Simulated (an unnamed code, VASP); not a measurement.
# Cross-check of Ge2MoN4 (MoGe2N4, 3 layers, AA') between VASP and the unnamed code, part 2 of 3

Aim: how closely do two programs agree when they are given the same cell, functional and k mesh? Of the first pair: The structure shown is the start of the unnamed-code relaxation below; VASP solves that cell, so the two are compared at the walk's first step.

VASP 6.6.1 and the unnamed code.

So far: The starting structure; the unnamed code: relaxation, PBE with D3(BJ).

### Step 3. VASP: single point, PBE with D3(BJ), start cell, pair 1

Level of this step: PBE with D3(BJ), no spin polarisation; plane waves and PAW (N, Ge_d, Mo_sv) (VASP).

The same cell, functional, mesh and smearing now go to VASP, with its own data sets.

Lines of VASP's logs that name or quote its potential files are left out.

File INCAR:

```
SYSTEM = Ge2MoN4
PREC = Accurate
ENCUT = 520
EDIFF = 1E-06
NELM = 120
ISMEAR = -1
SIGMA = 0.05
LREAL = .FALSE.
ALGO = Normal
GGA = PE
IVDW = 12
NBANDS = 115
LASPH = .TRUE.
LORBIT = 11
LWAVE = .FALSE.
LCHARG = .FALSE.
ISIF = 2
LDIPOL = .TRUE.
IDIPOL = 3
DIPOL = 0.5 0.5 0.5
LVHAR = .TRUE.
GGA_COMPAT = .FALSE.
EFERMI = MIDGAP
NELMDL = -8
KPAR = 4
```

File POSCAR:

```
Ge2MoN4
1.0
    3.0200000000      0.0000000000      0.0000000000
   -1.5100000000      2.6153970000      0.0000000000
    0.0000000000      0.0000000000     86.4272900000
N Ge Mo
12 6 3
Direct
    0.0000000000      0.0000000000      0.3395918118
    0.3333333333      0.6666666667      0.3676820597
    0.3333333333      0.6666666667      0.3937567983
    0.0000000000      0.0000000000      0.4218470462
    0.3333333333      0.6666666667      0.4588723886
    0.0000000000      0.0000000000      0.4869626365
    0.0000000000      0.0000000000      0.5130373635
    0.3333333333      0.6666666667      0.5411276114
    0.0000000000      0.0000000000      0.5781529538
    0.3333333333      0.6666666667      0.6062432017
    0.3333333333      0.6666666667      0.6323179403
    0.0000000000      0.0000000000      0.6604081882
    0.3333333333      0.6666666667      0.3463924878
    0.3333333333      0.6666666667      0.4150463702
    0.0000000000      0.0000000000      0.4656730646
    0.0000000000      0.0000000000      0.5343269354
    0.3333333333      0.6666666667      0.5849536298
    0.3333333333      0.6666666667      0.6536075122
    0.0000000000      0.0000000000      0.3807194232
    0.3333333333      0.6666666667      0.5000000000
    0.0000000000      0.0000000000      0.6192805768
```

File KPOINTS:

```
Automatic mesh
0
Gamma
11 11 1
0 0 0
```

The projector-augmented-wave data sets are N, Ge_d and Mo_sv (PBE family, release 64).

Run with:

```
> mpirun -np 4 vasp_std
```

Numbers of over 12 decimals in the logs are rounded to 6 here.

The program printed:

```text
[banner, memory and clock lines left out]
running    4 mpi-ranks, on    1 nodes
 distrk:  each k-point on    1 cores,    4 groups
 distr:  one band on    1 cores,    1 groups

 POSCAR found type information on POSCAR N GeMo
 POSCAR found :  3 types and      21 ions
|                                                                             |
|               ----> ADVICE to this user running VASP <----                  |
|                                                                             |
|     You have a (more or less) 'large supercell' and for larger cells it     |
|     might be more efficient to use real-space projection operators.         |
|     Therefore, try LREAL= Auto in the INCAR file.                           |
|     Mind: For very accurate calculation, you might also keep the            |
|     reciprocal projection scheme (i.e. LREAL=.FALSE.).                      |
|                                                                             |

 LDA part: xc-table for (Slater+PW92), standard interpolation
|                                                                             |
|           W    W    AA    RRRRR   N    N  II  N    N   GGGG   !!!           |
|           W    W   A  A   R    R  NN   N  II  NN   N  G    G  !!!           |
|           W    W  A    A  R    R  N N  N  II  N N  N  G       !!!           |
|           W WW W  AAAAAA  RRRRR   N  N N  II  N  N N  G  GGG   !            |
|           WW  WW  A    A  R   R   N   NN  II  N   NN  G    G                |
|           W    W  A    A  R    R  N    N  II  N    N   GGGG   !!!           |
|                                                                             |
|     One of the lattice vectors is very long (>50 A), but AMIN is rather     |
|     large. This can spoil convergence since charge sloshing might occur     |
|     along the long lattice vector. If problems with convergence are         |
|     observed, try to decrease AMIN to a smaller value (e.g. 0.01).          |
|     Note: This warning only applies if the self-consistency cycle is        |
|     used.                                                                   |
|                                                                             |

 POSCAR, INCAR and KPOINTS ok, starting setup
 FFT: planning ... GRIDC
 FFT: planning ... GRID_SOFT
 FFT: planning ... GRID
 WAVECAR not read
 entering main loop
       N       E                     dE             d eps       ncg     rms          rms(c)
DAV:   1     0.312795711402E+04    0.31280E+04   -0.86673E+04  5605   0.254E+03
DAV:   2     0.421116694638E+03   -0.27068E+04   -0.25728E+04  4344   0.846E+02
DAV:   3    -0.135543216227E+03   -0.55666E+03   -0.54402E+03  4639   0.259E+02
DAV:   4    -0.189804863935E+03   -0.54262E+02   -0.53301E+02  4376   0.949E+01
DAV:   5    -0.192754220735E+03   -0.29494E+01   -0.29235E+01  5200   0.206E+01
DAV:   6    -0.192868665371E+03   -0.11444E+00   -0.11422E+00  5264   0.369E+00
DAV:   7    -0.192871120307E+03   -0.24549E-02   -0.24535E-02  5421   0.558E-01
DAV:   8    -0.192871218049E+03   -0.97742E-04   -0.97720E-04  5320   0.957E-02    0.662E+01
DAV:   9    -0.165116293189E+03    0.27755E+02   -0.13153E+02  5120   0.536E+01    0.148E+01
DAV:  10    -0.164237005284E+03    0.87929E+00   -0.19014E+01  4064   0.161E+01    0.163E+01
DAV:  11    -0.163619569255E+03    0.61744E+00   -0.19054E+00  4352   0.701E+00    0.468E+00
DAV:  12    -0.163623862398E+03   -0.42931E-02   -0.43107E-01  5072   0.229E+00    0.105E+00
DAV:  13    -0.163619943294E+03    0.39191E-02   -0.43514E-02  4615   0.935E-01    0.556E-01
DAV:  14    -0.163621167218E+03   -0.12239E-02   -0.11696E-02  4264   0.382E-01    0.201E-01
[...]
DAV:  23    -0.163621946522E+03   -0.31295E-04   -0.10919E-06  3045   0.339E-03    0.132E-03
DAV:  24    -0.163621974391E+03   -0.27868E-04   -0.41598E-07  2694   0.231E-03    0.863E-04
DAV:  25    -0.163621993116E+03   -0.18725E-04   -0.24309E-07  2719   0.218E-03    0.501E-04
DAV:  26    -0.163622003620E+03   -0.10504E-04   -0.13611E-07  2588   0.144E-03    0.328E-04
DAV:  27    -0.163622008447E+03   -0.48267E-05   -0.69139E-08  2549   0.884E-04    0.252E-04
DAV:  28    -0.163622010664E+03   -0.22177E-05   -0.27374E-08  2429   0.612E-04    0.143E-04
DAV:  29    -0.163622012382E+03   -0.17176E-05   -0.33627E-08  2527   0.437E-04    0.766E-05
DAV:  30    -0.163622012709E+03   -0.32663E-06   -0.48056E-09  2304   0.443E-04
   1 F= -.16926749E+03 E0= -.16926733E+03  d E =-.320591E-03
```

Parts of OUTCAR (step 3):

```text
ion  position               nearest neighbor table
   1  0.000  0.000  0.340-  13 1.84  13 1.84  13 1.84
   2  0.333  0.667  0.368-  13 1.84  19 2.08  19 2.08  19 2.08
   3  0.333  0.667  0.394-  14 1.84  19 2.08  19 2.08  19 2.08
   4  0.000  0.000  0.422-  14 1.84  14 1.84  14 1.84
   5  0.333  0.667  0.459-  15 1.84  15 1.84  15 1.84
   6  0.000  0.000  0.487-  15 1.84  20 2.08  20 2.08  20 2.08
   7  0.000  0.000  0.513-  16 1.84  20 2.08  20 2.08  20 2.08
   8  0.333  0.667  0.541-  16 1.84  16 1.84  16 1.84
   9  0.000  0.000  0.578-  17 1.84  17 1.84  17 1.84
  10  0.333  0.667  0.606-  17 1.84  21 2.08  21 2.08  21 2.08
  11  0.333  0.667  0.632-  18 1.84  21 2.08  21 2.08  21 2.08
  12  0.000  0.000  0.660-  18 1.84  18 1.84  18 1.84
  13  0.333  0.667  0.346-   1 1.84   1 1.84   2 1.84   1 1.84
  14  0.333  0.667  0.415-   4 1.84   4 1.84   3 1.84   4 1.84
  15  0.000  0.000  0.466-   5 1.84   5 1.84   6 1.84   5 1.84
  16  0.000  0.000  0.534-   8 1.84   8 1.84   7 1.84   8 1.84
  17  0.333  0.667  0.585-   9 1.84   9 1.84  10 1.84   9 1.84
  18  0.333  0.667  0.654-  12 1.84  12 1.84  11 1.84  12 1.84
  19  0.000  0.000  0.381-   2 2.08   2 2.08   2 2.08   3 2.08   3 2.08   3 2.08
  20  0.333  0.667  0.500-   6 2.08   7 2.08   6 2.08   7 2.08   6 2.08   7 2.08
  21  0.000  0.000  0.619-  11 2.08  11 2.08  11 2.08  10 2.08  10 2.08  10 2.08

  LATTYP: Found a hexagonal cell.
 ALAT       =     3.0200000000
 C/A-ratio  =    28.6183079470

 Subroutine GETGRP returns: Found 12 space group operations
 (whereof 12 operations were pure point group operations)

The static configuration has the point symmetry D_3h.

 Found     16 irreducible k-points:

   k-points           NKPTS =     16   k-points in BZ     NKDIM =     16   number of bands    NBANDS=    115

   dimension x,y,z NGX =    24 NGY =   24 NGZ =  648
   dimension x,y,z NGXF=    48 NGYF=   48 NGZF= 1296

   ENCUT  =  520.0 eV  38.22 Ry    6.18 a.u.   5.62  5.62160.70*2*pi/ulx,y,z

   NELECT =     186.0000    total number of electrons

 k-points in reciprocal lattice and weights: Automatic mesh
   0.00000000  0.00000000  0.00000000       0.008
   0.09090909  0.00000000  0.00000000       0.050
   0.18181818  0.00000000  0.00000000       0.050
   0.27272727  0.00000000  0.00000000       0.050
   0.36363636  0.00000000  0.00000000       0.050
   0.45454545  0.00000000  0.00000000       0.050
   0.09090909  0.09090909  0.00000000       0.050
   0.18181818  0.09090909  0.00000000       0.099
   0.27272727  0.09090909  0.00000000       0.099
[...]
0.27272727  0.27272727  0.00000000       0.050
   0.36363636  0.27272727  0.00000000       0.050

 dipolmoment           0.000000      0.000000     -0.000000 electrons x Angstroem

 average (electrostatic) potential at core
       1 -69.9341       2 -69.9183       3 -69.9183       4 -69.9381       5 -69.9385
       6 -69.9188       7 -69.9188       8 -69.9385       9 -69.9381      10 -69.9183
      11 -69.9183      12 -69.9341      13 -80.8687      14 -80.8737      15 -80.8741
      16 -80.8741      17 -80.8737      18 -80.8687      19 -83.1806      20 -83.1811
      21 -83.1806

 E-fermi :  -0.3473

 k-point     1 :       0.0000    0.0000    0.0000
  band No.  band energies     occupation
    ...
     89      -2.5146      2.00000
     90      -2.2591      2.00000
     91      -0.8238      1.99985
     92      -0.7392      1.99921
     93      -0.6525      1.99554
     94       1.3336      0.00000
     95       1.3542      0.00000
     96       1.3941      0.00000
     97       1.4272      0.00000
     98       1.4991      0.00000
    ...

 k-point     2 :       0.0909    0.0000    0.0000
  band No.  band energies     occupation
    ...
     89      -2.3785      2.00000
     90      -2.1945      2.00000
     91      -0.7287      1.99903
     92      -0.6897      1.99788
     93      -0.6511      1.99541
     94       1.2470      0.00000
     95       1.2993      0.00000
     96       1.3745      0.00000
     97       1.3965      0.00000
     98       1.4969      0.00000
    ...

 k-point     3 :       0.1818    0.0000    0.0000
  band No.  band energies     occupation
    ...
     89      -2.4661      2.00000
     90      -2.3485      2.00000
     91      -1.1634      2.00000
     92      -1.1619      2.00000
     93      -1.1615      2.00000
     94       1.3694      0.00000
     95       1.4097      0.00000
     96       1.4843      0.00000
     97       1.4864      0.00000
     98       1.5998      0.00000
    ...

 Edisp (eV)   -5.64548

  Total       0.03787     0.03787    28.64306     0.00000    -0.00000     0.00000
  in kB       0.08889     0.08889    67.22558     0.00000    -0.00000     0.00000
  external pressure =       22.47 kB  Pullay stress =        0.00 kB

  energy-cutoff  :      520.00
  volume of cell :      682.65
      direct lattice vectors                 reciprocal lattice vectors
     3.020000000  0.000000000  0.000000000     0.331125828  0.191175565  0.000000000
    -1.510000000  2.615397000  0.000000000     0.000000000  0.382351131  0.000000000
     0.000000000  0.000000000 86.427290000     0.000000000  0.000000000  0.011570419

 POSITION                                       TOTAL-FORCE (eV/Angst)
 -----------------------------------------------------------------------------------
      0.00000      0.00000     29.35000         0.000000      0.000000     -0.444824
     -0.00000      1.74360     31.77776         0.000000      0.000000     -1.515578
     -0.00000      1.74360     34.03133        -0.000000      0.000000      1.528834
      0.00000      0.00000     36.45910         0.000000      0.000000      0.449503
     -0.00000      1.74360     39.65910        -0.000000     -0.000000     -0.449494
      0.00000      0.00000     42.08686        -0.000000     -0.000000     -1.526697
      0.00000      0.00000     44.34043        -0.000000      0.000000      1.526697
     -0.00000      1.74360     46.76819        -0.000000     -0.000000      0.449494
      0.00000      0.00000     49.96819         0.000000      0.000000     -0.449503
     -0.00000      1.74360     52.39596        -0.000000      0.000000     -1.528834
     -0.00000      1.74360     54.64953        -0.000000      0.000000      1.515578
      0.00000      0.00000     57.07729         0.000000      0.000000      0.444824
     -0.00000      1.74360     29.93776        -0.000000      0.000000     -0.585083
     -0.00000      1.74360     35.87133        -0.000000     -0.000000      0.670675
      0.00000      0.00000     40.24686        -0.000000     -0.000000     -0.669992
      0.00000      0.00000     46.18043        -0.000000     -0.000000      0.669992
     -0.00000      1.74360     50.55596        -0.000000     -0.000000     -0.670675
     -0.00000      1.74360     56.48953        -0.000000      0.000000      0.585083
      0.00000      0.00000     32.90455         0.000000     -0.000000      0.011271
     -0.00000      1.74360     43.21364         0.000000     -0.000000     -0.000000
      0.00000      0.00000     53.52274         0.000000     -0.000000     -0.011271
 -----------------------------------------------------------------------------------
    total drift:                                0.000002     -0.000003     -0.000000

  FREE ENERGIE OF THE ION-ELECTRON SYSTEM (eV)
  ---------------------------------------------------
  free  energy   TOTEN  =      -169.2674931109 eV

  energy  without entropy=     -169.2671725204  energy(sigma->0) =     -169.26733282

 vacuum level on the upper side and lower side of the slab         4.634         4.634

 total charge
# of ion       s       p       d       tot
------------------------------------------
    1        1.241   2.553   0.000   3.794
    2        1.251   2.529   0.000   3.780
    3        1.251   2.529   0.000   3.780
    4        1.242   2.554   0.000   3.796
    5        1.242   2.554   0.000   3.796
    6        1.251   2.529   0.000   3.780
    7        1.251   2.529   0.000   3.780
    8        1.242   2.554   0.000   3.796
    9        1.242   2.554   0.000   3.796
   10        1.251   2.529   0.000   3.780
   11        1.251   2.529   0.000   3.780
   12        1.241   2.553   0.000   3.794
   13        1.027   1.389  10.367  12.782
   14        1.027   1.388  10.367  12.781
   15        1.027   1.388  10.367  12.781
   16        1.027   1.388  10.367  12.781
   17        1.027   1.388  10.367  12.781
   18        1.027   1.389  10.367  12.782
   19        2.317   6.278   3.919  12.514
   20        2.317   6.278   3.919  12.514
   21        2.317   6.278   3.919  12.514
--------------------------------------------------
tot         28.063  57.659  73.959 159.681

[... 3 further parts left out ...]
```

This run has no spin polarisation, so a moment on Mo, if there is one, isn't seen.

### Step 4. Comparison

Known differences besides the potentials themselves: the unnamed code cuts the interaction across the vacuum, VASP repeats the sheet with a dipole correction (LDIPOL); the cutoff is 420 eV in the unnamed code and 520 eV in VASP. Total energies have different zeros and are not compared.

Forces on 7 of the 21 atoms, those with the largest forces and the largest differences (eV/Å; atoms numbered as in POSCAR):

| atom | unnamed code x, y, z | VASP x, y, z |
| --- | --- | --- |
| N2 | 0.000, 0.000, -1.457 | 0.000, 0.000, -1.516 |
| N3 | 0.000, 0.000, 1.470 | 0.000, 0.000, 1.529 |
| N6 | 0.000, 0.000, -1.469 | 0.000, 0.000, -1.527 |
| N7 | 0.000, 0.000, 1.469 | 0.000, 0.000, 1.527 |
| N10 | 0.000, 0.000, -1.470 | 0.000, 0.000, -1.529 |
| N11 | 0.000, 0.000, 1.457 | 0.000, 0.000, 1.516 |
| Ge14 | 0.000, 0.000, 0.663 | 0.000, 0.000, 0.671 |

The forces differ by 22 meV/Å r.m.s., which is 4.1 % of the r.m.s. force of 0.529 eV/Å (both taken over all components). Where the cell holds vacuum, a pressure given here is an average over it and none of the material.

### Step 5. The unnamed code: relaxation, PBE with D3(BJ)

This run makes the geometry at which the two programs are then compared.

The structure compared here is the end of the unnamed-code relaxation.

This is the run of step 2 again, met here at its other cell.

[end of part 2 of 3]

[Lines on the potential files, build, host, timing and source positions are cut from VASP's logs without a mark.]

[Logs are printed without paths, hosts, clocks, repeated set-up lines and the standing remarks that a program may print on its own settings, such as how far it seeks lower states.]

[Hosts, paths, dates, database ids (printed as entryN), source tags and the programs' standing remarks are cut or masked in the printed files.]

[VASP runs that did not converge can be left out without a line of their own.]
